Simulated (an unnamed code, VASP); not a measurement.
# TaC (TaC strained to the junction's net) in two plane-wave programs

One calculation is typed for both programs; each brings its own data sets. How far apart do they land? The cell is generated by rule, not measured, and may not be a known phase. The structure shown is the end of the unnamed-code relaxation below.

Calculated with the unnamed code; plane waves, with VASP 6.6.1 beside it; PBE.

The structure was built from a prototype and need not be the compound's stable phase.

**1. The starting structure**

It takes space group I4/mmm (No. 139, tetragonal). Conventional cell: a = 3.310 Å, b = 3.310 Å, c = 4.417 Å, α = 90.00°, β = 90.00°, γ = 90.00°. Nearest to C lie 6 Ta at 2.21 to 2.34 Å. Nearest to Ta lie 6 C at 2.21 to 2.34 Å. Farther neighbours are not listed.

**2. The unnamed code: relaxation, PBE**

The unnamed code runs on its default PAW (the set named soft_2) files.

This run makes the geometry at which the two programs are then compared.

Contents of input.yaml:

```yaml
crystal:
  lattice:
    - [3.31, 0.0, 0.0]
    - [0.0, 3.31, 0.0]
    - [0.0, 0.0, 4.339267176]
  atoms:
    - { symbol: C, position: [0.0, 0.0, 0.0] }
    - { symbol: Ta, position: [0.5, 0.5, 0.0] }
    - { symbol: C, position: [0.5, 0.5, 0.5] }
    - { symbol: Ta, position: [0.0, 0.0, 0.5] }
kpoints:
  mp_grid: { grid: [10, 10, 7] }
scf:
  occupations: { method: fermi_dirac, width: 0.1 }
  max_iter: 150
hamiltonian:
  xc: pbe
relax:
  f_tol: 0.01
  max_steps: 40
  cell: { fix: [a, b, angles] }
```

Run with:

```sh
$ dft run input.yaml --threads 8 --pin off --max-ram 24576MiB --backend cpu --events-out ev --progress --plain --runs-dir out
```

Numbers of over 12 decimals in the logs are rounded to 6 here.

The log of the run:

```text
Engine: dft, aarch64-unknown-linux-gnu
Pseudopotentials: kind: paw
Pseudopotential: C, paw, valence charge 4, recommended cutoff 420 eV (normal), C.paw
Pseudopotential: Ta, paw, valence charge 13, recommended cutoff 420 eV (normal), Ta.paw
Functional definition: PBE
  parameter kappa = 0.804
  parameter beta = 0.066725
  exchange = pbe_x(kappa = kappa, mu = beta*pi^2/3)
  correlation = pbe_c(beta = beta)
Crystal: 4 atoms, lattice volume = 47.541 Å³
Basis set: ecut = 420 eV, 943 PW (Γ), exchange–correlation on 48×48×60 points (8 copies of the dense FFT grid, shifted against one another)
Bands: 21, of which v1, the nominal top of the filled ones, is band 17 counted from 1 (16 counted from 0)
Symmetry: 32 space group operations
Space group: I4/mmm (ITA 139), of the structure as read, at distance tolerance 3.6e-5 Å
k-points: 84 of 700
Non-local potential: C, projectors of the file, l = 0: 2, l = 1: 2, l = 2: 1
Non-local potential: Ta, projectors of the file, l = 0: 3, l = 1: 2, l = 2: 2, l = 3: 1
PAW form: soft (Blöchl's): semilocal exchange-correlation on the pseudo side does not see the compensation charge
PAW one-centre angular grid: C, 110 points (default); XC on 64 Gauss nodes
PAW one-centre angular grid: Ta, 590 points (default); XC on 64 Gauss nodes
Initial density: superposition of atomic densities (neutral atoms: chi_scale 0, normalization atom), corrected by the library's trained network
Initial wavefunctions: pseudopotential atomic-orbital guess
Functional: x = pbe(κ = 0.804, μ = 0.219515), c = pbe(β = 0.066725)
SCF iter   1: F=—  HF=-20368.347114 eV  |F-HF|=—  |Δ(HF+E_count)|=         —  Δρ=2.76e-3  dr2=3.67e-3  ethr=1.77e-3  ⟨swp⟩=5.3  Hψ=17294  notcnv=0  defer=16
automatic band count: the SCF goes on with 25 bands, as 21 were too few: the levels above may hold too much charge
preconditioner: auto → Kerker (q_TF=auto, 2.580 Å⁻¹)  [metal: Δε(μ)=0.012 eV  Ē_g=9.263 eV  σ=0.100 eV  W_gap=0.03  n_scr=14 (ndim 8)  ℏωp=22.8 eV  f_vac=0.000  D(μ)=1.79/eV (n_scr^D=14)]
SCF iter   2: F=—  HF=-20368.346284 eV  |F-HF|=—  |Δ(HF+E_count)|=   8.30e-4  Δρ=1.14e-3  dr2=3.31e-4  ethr=1.08e-5  ⟨swp⟩=2.0  Hψ=3536  notcnv=0  defer=11
SCF iter   3: F=—  HF=-20368.346393 eV  |F-HF|=—  |Δ(HF+E_count)|=   1.09e-4  Δρ=4.48e-4  dr2=4.05e-5  ethr=9.74e-7  ⟨swp⟩=2.2  Hψ=2550  notcnv=0  defer=11
SCF iter   4: F=—  HF=-20368.346499 eV  |F-HF|=—  |Δ(HF+E_count)|=   1.06e-4  Δρ=5.47e-5  dr2=1.21e-6  ethr=1.19e-7  ⟨swp⟩=2.5  Hψ=2964  notcnv=0  defer=11
iter 5 did not close the SCF: its close was put off for the readings that it lacked (scf_convergence_deferred on its scf_iter line)
SCF iter   5: F=-20368.346499 eV  HF=-20368.346499 eV  |F-HF|=3.18e-9  |Δ(HF+E_count)|=   2.86e-7  Δρ=1.38e-5  dr2=4.72e-8  ethr=3.56e-9  ⟨swp⟩=2.1  Hψ=2874  notcnv=0  defer=11
SCF iter   6: F=-20368.346499 eV  HF=-20368.346499 eV  |F-HF|=8.26e-10  |Δ(HF+E_count)|=   4.52e-9  Δρ=2.70e-6  dr2=2.46e-9  ethr=1.39e-10  ⟨swp⟩=2.4  Hψ=6208  notcnv=0
SCF 1 converged in 6 iterations: F = -20368.346499 eV  dr2 = 2.46e-9
  greatest PAW one-centre occupation: 0.999 electrons in one spin orbital (limit 2), on the Ta atom at site 3 (counted from 0), in its partial waves of l = 0
relax step   1: F+E_penalty+E_count = -20368.34649926 eV  Δ(F+E_penalty+E_count) = +0.000e0 eV  max|allowed force component| = 9.220e-30 eV/Å  Δτ_max = 0.0000 Å  P = -13.094 GPa  Ω = 47.541 Å³  fix = [a, b, alpha, beta, gamma]  reactions: a -26.391, b -26.391 GPa  (6 SCF iters, dr2 threshold 1.00e-7 eV, accepted)
[...]
relax step   3: F+E_penalty+E_count = -20368.37960015 eV  Δ(F+E_penalty+E_count) = -5.168e-4 eV  max|allowed force component| = 2.835e-30 eV/Å  Δτ_max = 0.0000 Å  P = -19.022 GPa  Ω = 48.390 Å³  energy of the carried Pulay correction = -1.538e-3 eV  fix = [a, b, alpha, beta, gamma]  reactions: a -28.485, b -28.485 GPa  (4 SCF iters, dr2 threshold 4.00e-7 eV, accepted)
[...]
relax step   4: F+E_penalty+E_count = -20368.37961391 eV  Δ(F+E_penalty+E_count) = -1.377e-5 eV  max|allowed force component| = 9.861e-32 eV/Å  Δτ_max = 0.0000 Å  P = -18.980 GPa  Ω = 48.384 Å³  energy of the carried Pulay correction = -1.526e-3 eV  fix = [a, b, alpha, beta, gamma]  reactions: a -28.470, b -28.470 GPa  (3 SCF iters, dr2 threshold 2.35e-8 eV, accepted)
[...]
relax step   5: F+E_penalty+E_count = -20368.38132746 eV  Δ(F+E_penalty+E_count) = -1.714e-3 eV  max|allowed force component| = 2.293e-30 eV/Å  Δτ_max = 0.0000 Å  P = -18.941 GPa  Ω = 48.384 Å³  fix = [a, b, alpha, beta, gamma]  reactions: a -28.448, b -28.448 GPa  stress off target by 7.39e-2 GPa on what of the cell is left free  SCF on the basis re-selected at this cell (its energy is not comparable with the rows above)  (5 SCF iters)
[...]
relax step   6: F+E_penalty+E_count = -20368.38132020 eV  Δ(F+E_penalty+E_count) = +7.264e-6 eV  max|allowed force component| = 3.782e-29 eV/Å  Δτ_max = 0.0000 Å  P = -18.973 GPa  Ω = 48.389 Å³  energy of the carried Pulay correction = -8.411e-6 eV  fix = [a, b, alpha, beta, gamma]  reactions: a -28.460, b -28.460 GPa  (3 SCF iters, dr2 threshold 1.37e-8 eV, accepted)
[...]
relax step   7: F+E_penalty+E_count = -20368.38133392 eV  Δ(F+E_penalty+E_count) = -1.373e-5 eV  max|allowed force component| = 3.017e-29 eV/Å  Δτ_max = 0.0000 Å  P = -18.973 GPa  Ω = 48.389 Å³  fix = [a, b, alpha, beta, gamma]  reactions: a -28.459, b -28.459 GPa  stress off target by 9.13e-5 GPa on what of the cell is left free  SCF on the basis re-selected at this cell (its energy is not comparable with the rows above)  (4 SCF iters)
basis re-selected at this cell: Δ(F+E_penalty+E_count) = -1.373e-5 eV, ΔP = -0.000 GPa vs the last step (what re-selecting the basis moved, of the pressure what is left beyond the Pulay correction that the steps carried, after the strain that the cell walked since its last selection, with what the two solves' SCF thresholds leave and, on support functions, any second-order correction that the steps lacked; it is no m [...]
SCF converged after 4 iterations
Free energy (F): -20368.381334 eV
Harris-Foulkes:  -20368.381334 eV  (|F-HF|=5.09e-11)
Internal energy: -20368.329720 eV  (E = F + TS)
E sigma→0 (E₀):  -20368.355527 eV
Entropy (-TS):   -0.051614 eV (-12.904 meV/atom)
Fermi energy:    18.140035 eV
--- Per-component energies (eV) ---
  E_band       = -189.651292
  E_kinetic    = 902.132593
  E_local      = -1220.753781  (includes V_loc(G=0)·N_el)
  E_nonlocal   = 79.640688
  E_hartree    = 406.850554
  E_xc         = -532.365903
  E_vxc        = -526.415204  (∫ρ·V_xc dr)
  E_paw        = -16990.269961  (= ΣΔE_a)
  E_vpaw       = -237.957066  (= ΣTr[D̂ρ^β])
  E_aug_tail   = 0.000318  (compensation charges beyond the density's cutoff)
  E_ewald      = -3013.564229
  E_smearing   = -0.051614  (= −TS)
  E_closure    = -0.000000  (closes the sum)
  Σ components = -20368.381334   (vs F -20368.381334, Δ=0.00e0)
--- Forces (eV/Å), atoms counted from 1 ---
  atom   1  C     -0.00000000    -0.00000000     0.00000000
  atom   2  Ta    -0.00000000    -0.00000000     0.00000000
  atom   3  C     -0.00000000    -0.00000000     0.00000000
  atom   4  Ta    -0.00000000    -0.00000000     0.00000000
  max |Σ_I F_I| component: 7.26e-29 eV/Å
--- Stress (GPa, compression-positive) ---
      -28.459335      -0.000000       0.000000
       -0.000000     -28.459335       0.000000
        0.000000       0.000000      -0.000091
  P = ⅓ Tr σ = -18.9729 GPa (-189.729 kbar)
--- Relaxed structure (5 steps of the walk, 5 accepted, 2 SCFs on fresh bases) ---
  F+E_penalty+E_count = -20368.38133392 eV   max|allowed force component| = 3.017e-29 eV/Å   (the final SCF, on the basis selected at the relaxed cell)
  cell:  # Å, volume = 48.3887 Å³
    - [3.31, 0, 0.0]
    - [0, 3.31, 0.0]
    - [0.0, 0.0, 4.416601]
  atoms:
    - { symbol: C, position: [0, 0, 0.0] }
    - { symbol: Ta, position: [0.500000, 0.500000, 0.0] }
    - { symbol: C, position: [0.500000, 0.500000, 0.5] }
    - { symbol: Ta, position: [0, 0, 0.5] }
```

It took 3.4 s on 8 threads of Arm Neoverse V2, shared host; peak memory 0.44 GiB.

In the SCF lines HF is the Harris–Foulkes energy and dr2 the Hartree energy of the density residual, in eV; the loop may stop once dr2 is under the threshold and the program's other checks hold. Hψ counts applications of the Hamiltonian.

**3. VASP: single point, PBE**

The same cell, functional, mesh and smearing now go to VASP, with its own data sets.

Lines of VASP's logs that name or quote its potential files are left out.

Contents of INCAR:

```
SYSTEM = TaC
PREC = Accurate
ENCUT = 600
EDIFF = 1E-06
NELM = 120
ISMEAR = -1
SIGMA = 0.1
LREAL = .FALSE.
ALGO = Normal
GGA = PE
NBANDS = 21
LASPH = .TRUE.
LORBIT = 11
LWAVE = .FALSE.
LCHARG = .FALSE.
ISIF = 2
GGA_COMPAT = .FALSE.
```

Contents of POSCAR:

```
TaC
1.0
    3.3100000000      0.0000000000      0.0000000000
    0.0000000000      3.3100000000      0.0000000000
    0.0000000000      0.0000000000      4.4166011883
C Ta
2 2
Direct
    0.0000000000      0.0000000000      0.0000000000
    0.5000000000      0.5000000000      0.5000000000
    0.5000000000      0.5000000000      0.0000000000
    0.0000000000      0.0000000000      0.5000000000
```

Contents of KPOINTS:

```
Automatic mesh
0
Gamma
10 10 7
0 0 0
```

Potentials, in the order of the species: C and Ta_pv (PBE family, release 64).

Run with:

```sh
$ mpirun -np 1 vasp_std
```

The log of the run:

```text
[banner, memory and clock lines left out]
running    1 mpi-ranks, on    1 nodes
 distrk:  each k-point on    1 cores,    1 groups
 distr:  one band on    1 cores,    1 groups

 POSCAR found type information on POSCAR C Ta
 POSCAR found :  2 types and       4 ions
 LDA part: xc-table for (Slater+PW92), standard interpolation
 POSCAR, INCAR and KPOINTS ok, starting setup
 FFT: planning ... GRIDC
 FFT: planning ... GRID_SOFT
 FFT: planning ... GRID
 WAVECAR not read
 entering main loop
       N       E                     dE             d eps       ncg     rms          rms(c)
DAV:   1     0.239997797219E+03    0.24000E+03   -0.18307E+04  3528   0.165E+03
DAV:   2    -0.391747532199E+02   -0.27917E+03   -0.26960E+03  4102   0.424E+02
DAV:   3    -0.509195079960E+02   -0.11745E+02   -0.11429E+02  4597   0.741E+01
DAV:   4    -0.511271741711E+02   -0.20767E+00   -0.20615E+00  4436   0.921E+00
DAV:   5    -0.511311571843E+02   -0.39830E-02   -0.39794E-02  4497   0.106E+00    0.296E+01
DAV:   6    -0.442116704480E+02    0.69195E+01   -0.37938E+01  4067   0.335E+01    0.111E+01
DAV:   7    -0.440776252561E+02    0.13405E+00   -0.13543E+00  4254   0.681E+00    0.650E+00
DAV:   8    -0.440347242947E+02    0.42901E-01   -0.18998E-01  4006   0.293E+00    0.513E-01
DAV:   9    -0.440303935001E+02    0.43308E-02   -0.37046E-02  4360   0.891E-01    0.241E-01
DAV:  10    -0.440299106800E+02    0.48282E-03   -0.52919E-03  4311   0.506E-01    0.513E-02
DAV:  11    -0.440298612838E+02    0.49396E-04   -0.21882E-04  4563   0.109E-01    0.223E-02
DAV:  12    -0.440298558286E+02    0.54552E-05   -0.24559E-05  4838   0.348E-02    0.585E-03
DAV:  13    -0.440298551870E+02    0.64161E-06   -0.94814E-07  2792   0.732E-03
   1 F= -.44029855E+02 E0= -.44004059E+02  d E =-.515928E-01
```

Parts of OUTCAR (step 3):

```text
ion  position               nearest neighbor table
   1  0.000  0.000  0.000-   4 2.21   4 2.21   3 2.34   3 2.34   3 2.34   3 2.34
   2  0.500  0.500  0.500-   3 2.21   3 2.21   4 2.34   4 2.34   4 2.34   4 2.34
   3  0.500  0.500  0.000-   2 2.21   2 2.21   1 2.34   1 2.34   1 2.34   1 2.34   4 3.22   4 3.22
                             4 3.22   4 3.22   4 3.22   4 3.22   4 3.22   4 3.22
   4  0.000  0.000  0.500-   1 2.21   1 2.21   2 2.34   2 2.34   2 2.34   2 2.34   3 3.22   3 3.22
                             3 3.22   3 3.22   3 3.22   3 3.22   3 3.22   3 3.22

  LATTYP: Found a simple tetragonal cell.
 ALAT       =     3.3100000000
 C/A-ratio  =     1.3343206007

 Subroutine GETGRP returns: Found 16 space group operations
 (whereof 16 operations were pure point group operations)

The static configuration has the point symmetry D_4h.

 Found     84 irreducible k-points:

   k-points           NKPTS =     84   k-points in BZ     NKDIM =     84   number of bands    NBANDS=     21

   dimension x,y,z NGX =    28 NGY =   28 NGZ =   36
   dimension x,y,z NGXF=    56 NGYF=   56 NGZF=   72

   ENCUT  =  600.0 eV  44.10 Ry    6.64 a.u.   6.61  6.61  8.82*2*pi/ulx,y,z

   NELECT =      30.0000    total number of electrons

 k-points in reciprocal lattice and weights: Automatic mesh
   0.00000000  0.00000000  0.00000000       0.001
   0.10000000  0.00000000  0.00000000       0.006
   0.20000000  0.00000000  0.00000000       0.006
   0.30000000  0.00000000  0.00000000       0.006
   0.40000000  0.00000000  0.00000000       0.006
   0.50000000  0.00000000  0.00000000       0.003
   0.10000000  0.10000000  0.00000000       0.006
   0.20000000  0.10000000  0.00000000       0.011
   0.30000000  0.10000000  0.00000000       0.011
[...]
0.50000000  0.40000000  0.42857143       0.011
   0.50000000  0.50000000  0.42857143       0.003

 average (electrostatic) potential at core
       1 -47.6349       2 -47.6349       3 -36.4394       4 -36.4394

 E-fermi :   7.5055

 k-point     1 :       0.0000    0.0000    0.0000
  band No.  band energies     occupation
    ...
     14       6.1445      2.00000
     15       6.7335      1.99911
     16       6.9982      1.98755
     17       6.9982      1.98755
     18       7.2476      1.85904
     19       7.7121      0.22496
     20       8.1749      0.00247
     21       9.8159      0.00000

 k-point     2 :       0.1000    0.0000    0.0000
  band No.  band energies     occupation
    ...
     13       5.6665      2.00000
     14       5.6774      2.00000
     15       5.8142      2.00000
     16       6.2400      1.99999
     17       7.3027      1.76735
     18       7.6474      0.38960
     19       9.0300      0.00000
     20       9.1376      0.00000
     21      10.4618      0.00000

 k-point     3 :       0.2000    0.0000    0.0000
  band No.  band energies     occupation
    ...
     12       4.3137      2.00000
     13       4.6208      2.00000
     14       4.9193      2.00000
     15       6.2208      1.99999
     16       6.5227      1.99989
     17       7.9240      0.03000
     18       8.2601      0.00106
     19      10.1293      0.00000
     20      10.4706      0.00000
     21      10.9285      0.00000

  Total       -8.4884599     -8.4884599      0.1435178      0.0000000     -0.0000000      0.0000000
  in kB     -281.0575843   -281.0575843      4.7519549      0.0000000     -0.0000000      0.0000000
  external PRESSURE =    -185.7877379 kB  Pullay stress =       0.0000000 kB

  energy-cutoff  :      600.00
  volume of cell :       48.39
      direct lattice vectors                 reciprocal lattice vectors
     3.310000000  0.000000000  0.000000000     0.302114804  0.000000000  0.000000000
     0.000000000  3.310000000  0.000000000     0.000000000  0.302114804  0.000000000
     0.000000000  0.000000000  4.416601188     0.000000000  0.000000000  0.226418451

 POSITION                                       TOTAL-FORCE (eV/Angst)
 -----------------------------------------------------------------------------------
      0.00000      0.00000      0.00000        -0.000000     -0.000000      0.000000
      1.65500      1.65500      2.20830        -0.000000     -0.000000     -0.000000
      1.65500      1.65500      0.00000         0.000000      0.000000      0.000000
      0.00000      0.00000      2.20830        -0.000000     -0.000000      0.000000
 -----------------------------------------------------------------------------------
    total drift:                                0.000000      0.000000     -0.000000

  FREE ENERGIE OF THE ION-ELECTRON SYSTEM (eV)
  ---------------------------------------------------
  free  energy   TOTEN  =       -44.0298551870 eV

  energy  without entropy=      -43.9782623836  energy(sigma->0) =      -44.00405879

 total charge
# of ion       s       p       d       tot
------------------------------------------
    1        0.854   1.524   0.000   2.378
    2        0.854   1.524   0.000   2.378
    3        0.282   6.226   2.275   8.783
    4        0.282   6.226   2.275   8.783
--------------------------------------------------
tot          2.273  15.500   4.550  22.323

[... 3 further parts left out ...]
```

The run ends at a pressure of -18.58 GPa.

**4. Comparison**

Known differences besides the potentials themselves: the data sets hold 34 valence electrons in the unnamed code (on its default PAW (the set named soft_2) files) and 30 in VASP; the cutoff is 420 eV in the unnamed code and 600 eV in VASP; the unnamed code's pressure holds a Pulay correction, VASP's none. Total energies have different zeros and are not compared.

The two programs side by side:

```
      quantity  unnamed   VASP  difference
pressure (GPa)  -18.97  -18.58       -0.39
```

**5. Outcome**

```yaml
difference_in_pressure_single_point_pbe: -0.39 GPa
```

The difference in pressure is -0.39 GPa (single point, PBE), within the 1 GPa picked in this series as the mark of a large difference. The data sets hold unlike numbers of valence electrons (34 in the unnamed code and 30 in VASP), so part of the differences may come from the potentials. How closely two codes agree says nothing of how well the functional describes the real material.

[Lines on the potential files, build, host, timing and source positions are cut from VASP's logs without a mark.]

[Logs are printed without paths, hosts, clocks, repeated set-up lines and the standing remarks that a program may print on its own settings, such as how far it seeks lower states.]

[Hosts, paths, dates, database ids (printed as entryN), source tags and the programs' standing remarks are cut or masked in the printed files.]

[VASP runs that did not converge can be left out without a line of their own.]
